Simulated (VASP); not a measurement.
Computed with PBEsol GGA, VASP's PBE PAW potentials (set 64) (plane waves; VASP).

A VASP calculation is set up with these files.

File POSCAR:
```
HfSe2
1
    1.8546185198    -3.2122932494     0.0000000000
    1.8546185198     3.2122932494    -0.0000000000
    0.0000000000    -0.0000000000     6.1658326172
Hf Se
1 2
Direct
  0.0000000000   0.0000000000   0.0000000000
  0.3333330000   0.6666670000   0.2547517388
  0.6666670000   0.3333330000   0.7452482612
```

**INCAR**
```
SIGMA  =  0.05   ! width (eV)
LMAXMIX  =  6
NELM  =  100   ! most electronic steps
LORBIT  =  11
EDIFF  =  1E-7
LREAL  =  F   ! projection in real space or not
LWAVE  =  F
ENCUT  =  400   ! plane-wave cut-off (eV)
ICHARG  =  11
PREC  =  Accurate
LASPH  =  T
ISMEAR  =  0
LCHARG  =  F
GGA  =  PS
SYSTEM  =  HfSe2
ALGO  =  Normal   ! blocked Davidson
```

### KPOINTS
```
k-points along high-symmetry lines
10
Line-mode
Reciprocal
  0.000000   0.000000   0.000000 ! GAMMA
  0.500000   0.000000   0.000000 ! M

  0.500000   0.000000   0.000000 ! M
  0.333333   0.333333   0.000000 ! K

  0.333333   0.333333   0.000000 ! K
  0.000000   0.000000   0.000000 ! GAMMA

  0.000000   0.000000   0.000000 ! GAMMA
  0.000000   0.000000   0.500000 ! A

  0.000000   0.000000   0.500000 ! A
  0.500000   0.000000   0.500000 ! L

  0.500000   0.000000   0.500000 ! L
  0.333333   0.333333   0.500000 ! H

  0.333333   0.333333   0.500000 ! H
  0.000000   0.000000   0.500000 ! A

  0.500000   0.000000   0.500000 ! L
  0.500000   0.000000   0.000000 ! M

  0.333333   0.333333   0.500000 ! H
  0.333333   0.333333   0.000000 ! K
```

POTCAR, in this order: Hf_pv Se (PBE.64 set). Program: vasp_std. Read from the step before: CHGCAR.

Output

### OSZICAR
```
       N       E                     dE             d eps       ncg     rms          rms(c)
DAV:   1     0.711895846585E+02    0.71190E+02   -0.96211E+03  2908   0.104E+03
DAV:   2    -0.174074813637E+02   -0.88597E+02   -0.86864E+02  3652   0.219E+02
DAV:   3    -0.212939749132E+02   -0.38865E+01   -0.38122E+01  3505   0.405E+01
DAV:   4    -0.213440961736E+02   -0.50121E-01   -0.50104E-01  3673   0.504E+00
DAV:   5    -0.213449647205E+02   -0.86855E-03   -0.86831E-03  3624   0.557E-01
DAV:   6    -0.213449880044E+02   -0.23284E-04   -0.23283E-04  3705   0.928E-02
DAV:   7    -0.213449888760E+02   -0.87161E-06   -0.87152E-06  3696   0.135E-02
DAV:   8    -0.213449889042E+02   -0.28171E-07   -0.28418E-07  3270   0.231E-03
   1 F= -.21344989E+02 E0= -.21344986E+02  d E =-.565123E-05
```

OUTCAR:
```
 val. band max:        3.3184803565   @ k =   0.0000   0.0000   0.0000

 cond. band min:       3.5692163192   @ k =   0.5000   0.0000   0.5000



 k-point     1 :       0.0000    0.0000    0.0000
  band No.  band energies     occupation
      1     -27.9203      2.00000
      2     -27.8423      2.00000
      3     -27.8423      2.00000
      4     -10.4236      2.00000
      5      -8.9304      2.00000
      6      -2.0500      2.00000
      7       0.6403      2.00000
      8       0.6403      2.00000
      9       3.2340      2.00000
     10       3.3185      1.99974
     11       3.3185      1.99974
     12       4.6760      0.00000
     13       4.6760      0.00000
     14       4.8833      0.00000
     15       7.6015      0.00000

 k-point     2 :       0.0556    0.0000    0.0000
  band No.  band energies     occupation
      1     -27.9193      2.00000
      2     -27.8470      2.00000
      3     -27.8433      2.00000
      4     -10.3900      2.00000
      5      -8.9303      2.00000
      6      -2.0033      2.00000
      7       0.5711      2.00000
      8       0.6567      2.00000
      9       2.9633      2.00000
     10       3.1784      2.00000
     11       3.2383      2.00000
     12       4.6992      0.00000
     13       4.8211      0.00000
     14       4.9806      0.00000
     15       7.6954      0.00000

 k-point     3 :       0.1111    0.0000    0.0000
  band No.  band energies     occupation
      1     -27.9165      2.00000
      2     -27.8605      2.00000
      3     -27.8464      2.00000
      4     -10.2916      2.00000
      5      -8.9298      2.00000
      6      -1.8657      2.00000
      7       0.3967      2.00000
      8       0.7018      2.00000
      9       2.2245      2.00000
     10       2.8799      2.00000
     11       3.1995      2.00000
     12       4.6083      0.00000
     13       5.1293      0.00000
     14       5.2157      0.00000
     15       7.5293      0.00000

...
```

The density is held fixed in this step, so its total energy and stress have no physical meaning. Without a dispersion term in the relaxation, distances and binding between the weakly bound layers, chains or molecules are unreliable, and so is what depends on them. Unless said otherwise, spin-orbit coupling is left out, though it shifts the bands of the heavy elements here.

The compound is HfSe2 in the 1T layered structure. It was relaxed first.
